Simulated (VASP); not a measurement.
# LaN (P-6m2) in VASP: settings compared

Aim: see how the results for LaN move with the level of theory and the settings. Levels: PBE, PBEsol. Tasks: single point.

Everything below comes from runs of VASP 6.6.1. Logs are shortened: lines on timing, memory, paths and dates and some standing lists are left out, and cuts for length are marked.

## 1. The cell of the first run

It takes space group P-6m2 (No. 187, hexagonal). The conventional cell has a = 3.567 Å, b = 3.567 Å, c = 3.248 Å, α = 90.00°, β = 90.00°, γ = 120.00°. La (site symmetry -6m2) has 6 N at 2.62 Å and 8 La at 3.25 to 3.57 Å within 3.6 Å. Within 3.6 Å of N (site symmetry -6m2) lie 6 La at 2.62 Å and 8 N at 3.25 to 3.57 Å.

## 2. Single point, PBE

File INCAR:

```
PREC = Accurate
ENCUT = 600
EDIFF = 1E-6
ISMEAR = 0
SIGMA = 0.05
LREAL = F
LASPH = T
NELM = 200
ALGO = Normal
ISIF = 2
LWAVE = F
LCHARG = F
GGA = PE
NBANDS = 15
GGA_COMPAT = F
LMAXMIX = 6
```

File KPOINTS:

```
regular mesh
0
Gamma
  12 12 10
```

File POSCAR:

```
LaN
1.0
    3.5670322374      0.0000000000      0.0000000000
   -1.7835161187      3.0891405337      0.0000000000
    0.0000000000      0.0000000000      3.2475952311
La N
1 1
Direct
    0.0000000000      0.0000000000      0.0000000000
    0.6666666667      0.3333333333      0.5000000000
```

Potentials or basis: VASP PAW PBE potentials, release 64 (La, N).

Run with:

```console
cat potpaw_PBE.64/La/POTCAR potpaw_PBE.64/N/POTCAR > POTCAR
mpirun -np 1 vasp_std > vasp.out
```

OUTCAR:

```text
PREC = Accurate
   ENCUT = 600
   EDIFF = 1E-6
   ISMEAR = 0
   LREAL = F
   LASPH = T
   NELM = 200
   ISIF = 2
   GGA = PE

 ion  position               nearest neighbor table
   1  0.000  0.000  0.000-   2 2.62   2 2.62   2 2.62   2 2.62   2 2.62   2 2.62
   2  0.667  0.333  0.500-   1 2.62   1 2.62   1 2.62   1 2.62   1 2.62   1 2.62

  LATTYP: Found a hexagonal cell.
 ALAT       =     3.5670322374
 C/A-ratio  =     0.9104474014

  Lattice vectors:

 A1 = (   3.5670322374,   0.0000000000,   0.0000000000)
 A2 = (  -1.7835161187,   3.0891405337,   0.0000000000)
 A3 = (   0.0000000000,   0.0000000000,   3.2475952311)

Analysis of symmetry for initial positions (statically):
=====================================================================
 Subroutine PRICEL returns:
 Original cell was already a primitive cell.

 Routine SETGRP: Setting up the symmetry group for a
 hexagonal supercell.

 Subroutine GETGRP returns: Found 12 space group operations
 (whereof 12 operations were pure point group operations)
 out of a pool of 24 trial point group operations.

The static configuration has the point symmetry D_3h.

Analysis of symmetry for dynamics (positions and initial velocities):
=====================================================================
 Subroutine PRICEL returns:
 Original cell was already a primitive cell.

 Routine SETGRP: Setting up the symmetry group for a
 hexagonal supercell.

 Subroutine GETGRP returns: Found 12 space group operations
 (whereof 12 operations were pure point group operations)
 out of a pool of 24 trial point group operations.

The dynamic configuration has the point symmetry D_3h.

 Subroutine INISYM returns: Found 12 space group operations
 (whereof 12 operations are pure point group operations),
 and found     1 'primitive' translations

----------------------------------------------------------------------------------------

                                     Primitive cell

  volume of cell :      35.7855

  direct lattice vectors                    reciprocal lattice vectors
     3.567032237  0.000000000  0.000000000     0.280345097  0.161857317  0.000000000
    -1.783516119  3.089140534  0.000000000     0.000000000  0.323714635  0.000000000
     0.000000000  0.000000000  3.247595231     0.000000000  0.000000000  0.307920147

  length of vectors
     3.567032237  3.567032237  3.247595231     0.323714635  0.323714635  0.307920147

  position of ions in fractional coordinates (direct lattice)
     0.000000000  0.000000000  0.000000000
     0.666666667  0.333333333  0.500000000

  ion indices of the primitive-cell ions
   primitive index   ion index
                 1           1
                 2           2

----------------------------------------------------------------------------------------

 KPOINTS: regular mesh

Automatic generation of k-mesh.
 Grid dimensions read from file:
 generate k-points for:   12   12   10

 Generating k-lattice:

  Cartesian coordinates                     Fractional coordinates (reciprocal lattice)
     0.023362091  0.013488110  0.000000000     0.083333333 -0.000000000  0.000000000
     0.000000000  0.026976220  0.000000000     0.000000000  0.083333333  0.000000000
     0.000000000  0.000000000  0.030792015     0.000000000  0.000000000  0.100000000

  Length of vectors
     0.026976220  0.026976220  0.030792015

  Shift w.r.t. Gamma in fractional coordinates (k-lattice)
     0.000000000  0.000000000  0.000000000

 Subroutine IBZKPT returns following result:
 ===========================================

 Found    114 irreducible k-points:

 Following reciprocal coordinates:
            Coordinates               Weight
  0.000000  0.000000  0.000000      1.000000
  0.083333 -0.000000  0.000000      6.000000
  0.166667  0.000000  0.000000      6.000000
  0.250000 -0.000000  0.000000      6.000000
  0.333333 -0.000000  0.000000      6.000000
  0.416667 -0.000000  0.000000      6.000000
[... 16 lines left out ...]
  0.250000 -0.000000  0.100000     12.000000
  0.333333 -0.000000  0.100000     12.000000
 [... further k-points ...]
   k-points           NKPTS =    114   k-points in BZ     NKDIM =    114   number of bands    NBANDS=     15
   number of dos      NEDOS =    301   number of ions     NIONS =      2
   total plane-waves  NPLWV =  21952
   dimension x,y,z NGX =    28 NGY =   28 NGZ =   28
   dimension x,y,z NGXF=    56 NGYF=   56 NGZF=   56
   ions per type =               1   1
   NGX,Y,Z   is equivalent  to a cutoff of  13.05, 13.05, 14.33 a.u.
   NGXF,Y,Z  is equivalent  to a cutoff of  26.10, 26.10, 28.67 a.u.
 SYSTEM =  unknown system
   PREC   = accura    normal or accurate (medium, high low for compatibility)
   ISTART =      0    job   : 0-new  1-cont  2-samecut
   ICHARG =      2    charge: 1-file 2-atom 10-const
   ISPIN  =      1    spin polarized calculation?
   LNONCOLLINEAR =      F non collinear calculations
   LSORBIT =      F    spin-orbit coupling
   LASPH  =      T    aspherical Exc in radial PAW
   ENCUT  =  600.0 eV  44.10 Ry    6.64 a.u.   7.12  7.12  6.49*2*pi/ulx,y,z
   NELM   =    200;   NELMIN=  2; NELMDL= -5     # of ELM steps
   EDIFF  = 0.1E-05   stopping-criterion for ELM
   LREAL  =      F    real-space projection
   EDIFFG = 0.1E-04   stopping-criterion for IOM
   NSW    =      0    number of steps for IOM
   IBRION =     -1    ionic relax: 0-MD 1-quasi-New 2-CG
   NFREE  =      0    steps in history (QN), initial steepest desc. (CG)
   ISIF   =      2    stress and relaxation
   ISYM   =      2    0-nonsym 1-usesym 2-fastsym
   POTIM  = 0.5000    time-step for ionic-motion
   TEBEG  =    0.0;   TEEND  =   0.0 temperature during run
   PSTRESS=    0.0 pullay stress
   NELECT =      16.0000    total number of electrons
   NUPDOWN=      -1.0000    fix difference up-down
   EMIN   =  10.00;   EMAX   =-10.00  energy-range for DOS
   EFERMI =   0.00;   METHOD = LEGACY
   ISMEAR =     0;   SIGMA  =   0.05  broadening in eV -4-tet -1-fermi 0-gaus
   EFERMI_NEDOS =   21; number of points for ismear=-14 and -15
   IALGO  =     38    algorithm
   IMIX   =      4    mixing-type and parameters
     AMIX     =   0.40;   BMIX     =  1.00
     AMIX_MAG =   1.60;   BMIX_MAG =  1.00
  volume/ion in A,a.u.               =      17.89       120.75
  Fermi-wavevector in a.u.,A,eV,Ry     =   1.251832  2.365619 21.321455  1.567083
  Thomas-Fermi vector in A             =   2.385761
   LORBIT       =      0    0 simple, 1 ext, 2 COOP (PROOUT), +10 PAW based schemes
   GGA     = PE    functional components
   LHFCALC =     F    Hartree Fock is set to
   AEXX    =    0.0000 exact exchange contribution
   IVDW    =     0    specifies the selected vdW correction
   LEPSILON=     F    determine dielectric tensor
   LRPA    =     F    only Hartree local field effects (RPA)
 non-spin polarized calculation
 Gauss-broadening in eV      SIGMA  =   0.05
  energy-cutoff  :      600.00
  volume of cell :       35.79
 maximum number of plane-waves:      1212
   NGX = 15   NGY = 15   NGZ = 13

 number of electron      16.0000003 magnetization

 Free energy of the ion-electron system (eV)
  ---------------------------------------------------
  ext. energy  EPLUGINS =         0.00000000
  ---------------------------------------------------
  free energy    TOTEN  =       -15.33387203 eV

  energy without entropy =      -15.33361713  energy(sigma->0) =      -15.33374458

 E-fermi :   8.8176     XC(G=0): -10.7959

 val. band max:        8.7843228582   @ k =   0.3333   0.2500   0.5000
 cond. band min:       8.8239877566   @ k =   0.3333   0.3333   0.4000
 fundamental gap:      0.0396648984
 Fermi energy:         8.8175585317

 k-point     1 :       0.0000    0.0000    0.0000
  band No.  band energies     occupation
      1     -23.1292      2.00000
      2      -6.0662      2.00000
      3      -6.0662      2.00000
      4      -5.7721      2.00000
      5      -3.5276      2.00000
      6       7.1837      2.00000
      7       7.1837      2.00000
      8       8.5305      2.00000
      9       8.8289      0.74901
     10      10.6245      0.00000
     11      11.9475      0.00000
     12      11.9475      0.00000
     13      12.2580      0.00000
     14      12.2580      0.00000
     15      12.6127      0.00000

 k-point     2 :       0.0833   -0.0000    0.0000
  band No.  band energies     occupation
      1     -23.1122      2.00000
      2      -6.3090      2.00000
      3      -6.0975      2.00000
      4      -5.7533      2.00000
      5      -3.3416      2.00000
      6       7.0004      2.00000
      7       7.2729      2.00000
      8       8.6638      1.99999
      9       8.7263      1.99018
     10      10.8364      0.00000
     11      11.9185      0.00000
     12      11.9291      0.00000
     13      12.2526      0.00000
     14      12.2723      0.00000
     15      12.6017      0.00000

 k-point     3 :       0.1667    0.0000    0.0000
  band No.  band energies     occupation
      1     -23.0652      2.00000
      2      -6.8498      2.00000
      3      -6.1815      2.00000
      4      -5.7015      2.00000
      5      -2.9589      2.00000
      6       6.6383      2.00000
      7       7.5098      2.00000
      8       8.4568      2.00000
      9       9.0126      0.00000
     10      11.1164      0.00000
     11      11.8844      0.00000
     12      11.9186      0.00000
     13      12.2422      0.00000
     14      12.3128      0.00000
     15      12.5903      0.00000
[... 343 lines left out ...]
 k-point    23 :       0.2500   -0.0000    0.1000
  band No.  band energies     occupation
      1     -22.9708      2.00000
      2      -7.3993      2.00000
      3      -6.2622      2.00000
      4      -5.9611      2.00000
      5      -2.4693      2.00000
      6       6.4060      2.00000
      7       7.7458      2.00000
      8       7.8967      2.00000
      9       9.6632      0.00000
     10      11.2226      0.00000
     11      11.8362      0.00000
     12      12.0281      0.00000
     13      12.2731      0.00000
     14      12.3423      0.00000
     15      12.6520      0.00000

 k-point    24 :       0.3333   -0.0000    0.1000
  band No.  band energies     occupation
      1     -22.9045      2.00000
      2      -7.8817      2.00000
      3      -6.3682      2.00000
      4      -5.8615      2.00000
      5      -2.2894      2.00000
      6       6.1975      2.00000
      7       7.7031      2.00000
      8       7.9600      2.00000
      9       9.7372      0.00000
     10      11.3656      0.00000
     11      11.8275      0.00000
     12      12.1167      0.00000
     13      12.3026      0.00000
     14      12.3988      0.00000
     15      12.6946      0.00000

 [... further k-points ...]

------------------------ aborting loop because EDIFF is reached ----------------------------------------

  FORCE on cell =-STRESS in cart. coord.  units (eV):
  Direction    XX          YY          ZZ          XY          YZ          ZX
  --------------------------------------------------------------------------------------
  -------------------------------------------------------------------------------------
  Total       -0.0453350     -0.0453350     -0.0563220      0.0000000     -0.0000000      0.0000000
  in kB       -2.0297288     -2.0297288     -2.5216354      0.0000000     -0.0000000      0.0000000
  external PRESSURE =      -2.1936977 kB  Pullay stress =       0.0000000 kB

 VOLUME and BASIS-vectors are now :
 -----------------------------------------------------------------------------
  energy-cutoff  :      600.00
  volume of cell :       35.79
      direct lattice vectors                 reciprocal lattice vectors
     3.567032237  0.000000000  0.000000000     0.280345097  0.161857317  0.000000000
    -1.783516119  3.089140534  0.000000000     0.000000000  0.323714635  0.000000000
     0.000000000  0.000000000  3.247595231     0.000000000  0.000000000  0.307920147

 POSITION                                       TOTAL-FORCE (eV/Angst)
 -----------------------------------------------------------------------------------
      0.00000      0.00000      0.00000        -0.000000      0.000000      0.000000
      1.78352      1.02971      1.62380         0.000000     -0.000000      0.000000
 -----------------------------------------------------------------------------------
    total drift:                                0.000000     -0.000000      0.000000

  FREE ENERGIE OF THE ION-ELECTRON SYSTEM (eV)
  ---------------------------------------------------
  free  energy   TOTEN  =       -15.3338720341 eV

  energy  without entropy=      -15.3336171275  energy(sigma->0) =      -15.33374458
```

Run time: 67 s. Hardware: 1 thread of Intel Xeon 8481C, shared host; peak memory 0.24 GiB.

What came out:

| Property | Result |
| --- | --- |
| Free energy | -15.3339 eV |
| Pressure | -0.2 GPa |
| Band gap on the k mesh | zero (bands 8 and 9 overlap by 0.26 eV) |

Levels at points of the mesh, in eV from the Fermi level:
| k point | band 4 | band 5 | band 6 | band 7 | band 8 | band 9 | band 10 | band 11 | band 12 | band 13 |
| --- | --- | --- | --- | --- | --- | --- | --- | --- | --- | --- |
| (0.00, 0.00, 0.00) | -14.59 | -12.35 | -1.63 | -1.63 | -0.29 | 0.01 | 1.81 | 3.13 | 3.13 | 3.44 |
| (0.50, 0.00, 0.00) | -14.30 | -10.93 | -2.63 | -1.35 | -0.49 | 0.21 | 2.88 | 3.02 | 3.43 | 3.50 |
| (0.00, 0.00, 0.50) | -14.59 | -10.25 | -3.27 | -1.41 | -1.41 | 2.26 | 2.96 | 3.10 | 3.10 | 3.26 |
| (0.50, 0.00, 0.50) | -14.95 | -12.09 | -2.54 | -2.31 | -1.91 | 2.96 | 3.15 | 3.18 | 3.33 | 3.51 |

Caveat: semilocal functionals underestimate gaps, and a narrow one can read as zero; spin-orbit coupling is left out, which moves the levels of the heavy elements.

[end of part 1 of 3]

The gap in the log of VASP goes by the Fermi energy; the results here count the filled bands.